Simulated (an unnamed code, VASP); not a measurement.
# Al (Al wire along [100], 45 atoms a period) in two plane-wave programs, part 2 of 2

Wanted: the spread between two codes on one cell, functional and k mesh. Of the first pair: The structure shown is the start of the unnamed-code relaxation below; VASP solves that cell, so the two are compared at the walk's first step.

VASP 6.6.1 and the unnamed code.

So far. Step 4 (Side by side): The forces differ by 0.3 meV/Å r.m.s., which is 0.4 % of the r.m.s. force of 0.094 eV/Å (both taken over all components). Step 5 (unnamed code: relaxation, PBE): This is the run of step 2 again, met here at its other cell.

## 6. VASP: single point, PBE, cell relaxed in part, pair 2

Level of this step: PBE; plane waves and PAW (Al) (VASP).

The same cell, functional, mesh and smearing now go to VASP, with its own data sets.

INCAR

```
SYSTEM = Al
PREC = Accurate
ENCUT = 500
EDIFF = 1E-06
NELM = 120
ISMEAR = -1
SIGMA = 0.05
LREAL = Auto
ALGO = Normal
GGA = PE
NBANDS = 104
LORBIT = 11
LWAVE = .FALSE.
LCHARG = .FALSE.
ISIF = 2
LASPH = .TRUE.
GGA_COMPAT = .FALSE.
KPAR = 8
```

POSCAR

```
Al
1.0
   18.9200000000      0.0000000000      0.0000000000
    0.0000000000     18.9200000000      0.0000000000
    0.0000000000      0.0000000000      3.9656226866
Al
45
Direct
    0.1778580476      0.3922129857      0.0000000000
    0.1778580476      0.6077870143      0.0000000000
    0.2893228510      0.2893228510      0.0000000000
    0.2847013323      0.5000000000      0.0000000000
    0.2893228510      0.7106771490      0.0000000000
    0.3922129857      0.1778580476      0.0000000000
    0.3938777030      0.3938777030      0.0000000000
    0.3938777030      0.6061222970      0.0000000000
    0.3922129857      0.8221419524      0.0000000000
    0.5000000000      0.2847013323      0.0000000000
    0.5000000000      0.5000000000      0.0000000000
    0.5000000000      0.7152986677      0.0000000000
    0.6077870143      0.1778580476      0.0000000000
    0.6061222970      0.3938777030      0.0000000000
    0.6061222970      0.6061222970      0.0000000000
    0.6077870143      0.8221419524      0.0000000000
    0.7106771490      0.2893228510      0.0000000000
    0.7152986677      0.5000000000      0.0000000000
    0.7106771490      0.7106771490      0.0000000000
    0.8221419524      0.3922129857      0.0000000000
    0.8221419524      0.6077870143      0.0000000000
    0.1854710108      0.2903513222      0.5000000000
    0.1758369219      0.5000000000      0.5000000000
    0.1854710108      0.7096486778      0.5000000000
    0.2903513222      0.1854710108      0.5000000000
    0.2872020065      0.3958985754      0.5000000000
    0.2872020065      0.6041014246      0.5000000000
    0.2903513222      0.8145289892      0.5000000000
    0.3958985754      0.2872020065      0.5000000000
    0.3923110986      0.5000000000      0.5000000000
    0.3958985754      0.7127979935      0.5000000000
    0.5000000000      0.1758369219      0.5000000000
    0.5000000000      0.3923110986      0.5000000000
    0.5000000000      0.6076889014      0.5000000000
    0.5000000000      0.8241630781      0.5000000000
    0.6041014246      0.2872020065      0.5000000000
    0.6076889014      0.5000000000      0.5000000000
    0.6041014246      0.7127979935      0.5000000000
    0.7096486778      0.1854710108      0.5000000000
    0.7127979935      0.3958985754      0.5000000000
    0.7127979935      0.6041014246      0.5000000000
    0.7096486778      0.8145289892      0.5000000000
    0.8145289892      0.2903513222      0.5000000000
    0.8241630781      0.5000000000      0.5000000000
    0.8145289892      0.7096486778      0.5000000000
```

KPOINTS

```
Automatic mesh
0
Gamma
1 1 20
0 0 0
```

PAW data sets: Al (PBE family, release 64).

Launch:

```bash
$ mpirun -np 8 vasp_std
```

The program printed:

```text
[banner, memory and clock lines left out]
running    8 mpi-ranks, on    1 nodes
[...]
[... a notice as in an earlier step ...]

 LDA part: xc-table for (Slater+PW92), standard interpolation
 POSCAR, INCAR and KPOINTS ok, starting setup
[...]
entering main loop
       N       E                     dE             d eps       ncg     rms          rms(c)
DAV:   1     0.333440763005E+03    0.33344E+03   -0.41892E+04  2296   0.939E+02
DAV:   2    -0.133034560856E+03   -0.46648E+03   -0.43501E+03  2848   0.150E+02
DAV:   3    -0.164214061663E+03   -0.31180E+02   -0.29811E+02  3072   0.355E+01
DAV:   4    -0.165575892251E+03   -0.13618E+01   -0.13525E+01  3488   0.836E+00
[...]
DAV:  19    -0.156194337911E+03   -0.14442E-04   -0.20732E-06  1904   0.233E-03    0.861E-04
DAV:  20    -0.156194339228E+03   -0.13172E-05   -0.54463E-07  1856   0.141E-03    0.385E-04
DAV:  21    -0.156194339217E+03    0.10929E-07   -0.81293E-08  1528   0.779E-04
   1 F= -.15619434E+03 E0= -.15611255E+03  d E =-.163576E+00
```

From OUTCAR (step 6):

```text
  Total        0.1273830      0.1273830     -0.2479231      0.0000000     -0.0000000      0.0000000
  in kB        0.1437701      0.1437701     -0.2798169      0.0000000     -0.0000000      0.0000000
  external PRESSURE =       0.0025744 kB  Pullay stress =       0.0000000 kB

 POSITION                                       TOTAL-FORCE (eV/Angst)
 -----------------------------------------------------------------------------------
      3.36507      7.42067      0.00000        -0.001461     -0.005891     -0.000000
      3.36507     11.49933      0.00000        -0.001461      0.005891     -0.000000
      5.47399      5.47399      0.00000         0.014096      0.014096      0.000000
      5.38655      9.46000      0.00000        -0.020787     -0.000000     -0.000000
      5.47399     13.44601      0.00000         0.014096     -0.014096      0.000000
      7.42067      3.36507      0.00000        -0.005891     -0.001461      0.000000
      7.45217      7.45217      0.00000         0.002495      0.002495     -0.000000
      7.45217     11.46783      0.00000         0.002495     -0.002495     -0.000000
      7.42067     15.55493      0.00000        -0.005891      0.001461      0.000000
      9.46000      5.38655      0.00000        -0.000000     -0.020787      0.000000
      9.46000      9.46000      0.00000        -0.000000     -0.000000      0.000000
      9.46000     13.53345      0.00000        -0.000000      0.020787      0.000000
     11.49933      3.36507      0.00000         0.005891     -0.001461     -0.000000
     11.46783      7.45217      0.00000        -0.002495      0.002495      0.000000
[...]
-----------------------------------------------------------------------------------
    total drift:                                0.000000      0.000000      0.000000

  FREE ENERGIE OF THE ION-ELECTRON SYSTEM (eV)
  ---------------------------------------------------
  free  energy   TOTEN  =      -156.1943392170 eV

  energy  without entropy=     -156.0307631005  energy(sigma->0) =     -156.11255116

[... 1 part as in an earlier step ...]

[... 2 further parts left out ...]
[key lines of the parts left out:]
E-fermi :   2.3231
```

## 7. Comparison

What differs besides the data sets and the points named for the pairs above, as far as they apply: the cutoff is 420 eV in the unnamed code and 500 eV in VASP (PREC = Accurate, projectors in real space); the unnamed code's pressure holds a Pulay correction, VASP's none. Total energies have different zeros and are not compared.

Both answers:

| quantity | unnamed code | VASP | difference |
| --- | --- | --- | --- |
| pressure (GPa) | 0.01 | 0.00 | +0.01 |

The largest component of a force difference here is 4 meV/Å.

## 8. What came out

- r.m.s. force difference (single point, PBE, start cell, pair 1): 0.34 meV/Å
- difference in pressure (single point, PBE, cell relaxed in part, pair 2): 0.0067 GPa

The r.m.s. force difference is 0.34 meV/Å (single point, PBE, start cell, pair 1), within the 12 meV/Å picked in this series as the mark of a large difference. Such differences can come from data sets, numerical settings and the points named under the comparisons, not from the functional's error against experiment.

[Lines on the potential files, build, host, timing and source positions are cut from VASP's logs without a mark.]

[Logs are printed without paths, hosts, clocks, repeated set-up lines and the standing remarks that a program may print on its own settings, such as how far it seeks lower states.]

[Hosts, paths, dates, database ids (printed as entryN), source tags and the programs' standing remarks are cut or masked in the printed files.]

[VASP runs that did not converge can be left out without a line of their own.]
